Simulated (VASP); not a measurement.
Input of a VASP 6.6.1 run:

Contents of INCAR:

```
PREC = Accurate
ENCUT = 400
EDIFF = 1E-7
ISMEAR = 0
SIGMA = 0.01
LREAL = False
LASPH = True
NELM = 60
ALGO = Normal
ISIF = 2
LWAVE = False
LCHARG = False
GGA = RP
IVDW = 12
NBANDS = 24
ISYM = 0
```

Contents of KPOINTS:

```
regular mesh
0
Gamma
  1 1 1
```

Contents of POSCAR:

```
AlH9C3                                  
1.0
   15.2819854619      0.0000000000      0.0000000000
    0.0000000000     15.7819854619      0.0000000000
    0.0000000000      0.0000000000     16.2819854619
  Al              C               H             
     1     3     9
Selective dynamics
Direct
     0.5005751793000002    0.5030898572000027    0.5001801658000034   F   F   F
     0.5494805722356698    0.4185978943585602    0.5760254493676656   T   T   T
     0.3963278483586036    0.5686436129765727    0.5310676356639704   T   T   T
     0.5557802140583713    0.5222368272876372    0.3927567250213447   T   T   T
     0.6037434670420690    0.3823209598236220    0.5488269791741276   T   T   T
     0.5746444059573894    0.4489319065485531    0.6323445919410039   T   T   T
     0.4993974413997969    0.3730007858616574    0.5966086009567548   T   T   T
     0.3878203852645996    0.6258101462084393    0.4931510678069243   T   T   T
     0.3364034468449175    0.5303434743505197    0.5235822485854498   T   T   T
     0.3976987671916522    0.5883092241302764    0.5959923920700647   T   T   T
     0.5120573085379548    0.5022226196259332    0.3424006905304213   T   T   T
     0.6178168553633986    0.4876786199131026    0.3852562322421447   T   T   T
     0.5688840622858907    0.5900712898048532    0.3821182955781692   T   T   T
```

Potentials or basis: VASP PAW PBE potentials, release 64 (Al, C, H).

The run is started by

```console
$ cat potpaw_PBE.64/Al/POTCAR potpaw_PBE.64/C/POTCAR potpaw_PBE.64/H/POTCAR > POTCAR
$ mpirun -np 4 vasp_gam > vasp.out
```

Task: What does it give for the largest force?

Result: 0.052 eV/Å.

Task: What does it give for the dispersion energy per atom?

Result: -0.093 eV.

Task: What does it give for the gap between the frontier levels?

Result: 5.10 eV.

Forces on the atoms (eV/Å):
```
Al   0.046  0.002 -0.024
C   -0.003 -0.025  0.029
C   -0.026  0.016  0.014
C    0.009  0.013 -0.032
H   -0.004  0.002 -0.016
H   -0.001  0.036  0.007
H   -0.028 -0.009 -0.004
H    0.013  0.008 -0.010
H   -0.001 -0.038 -0.013
H    0.021 -0.001  0.018
H   -0.030 -0.017  0.000
H    0.004 -0.008  0.013
H    0.000  0.021  0.019
```

Caveat: the PAW data sets were made with another functional, which shifts forces and pressure a little. RPBE gaps usually lie below the measured ones, often by a third to a half.

Timing: the RPBE+D3(BJ) single point behind this (13 atoms in its input) needed 47 s of wall time on 4 MPI ranks of Intel Xeon 6975P-C (Granite Rapids). The host was shared with other jobs, which can slow a run.
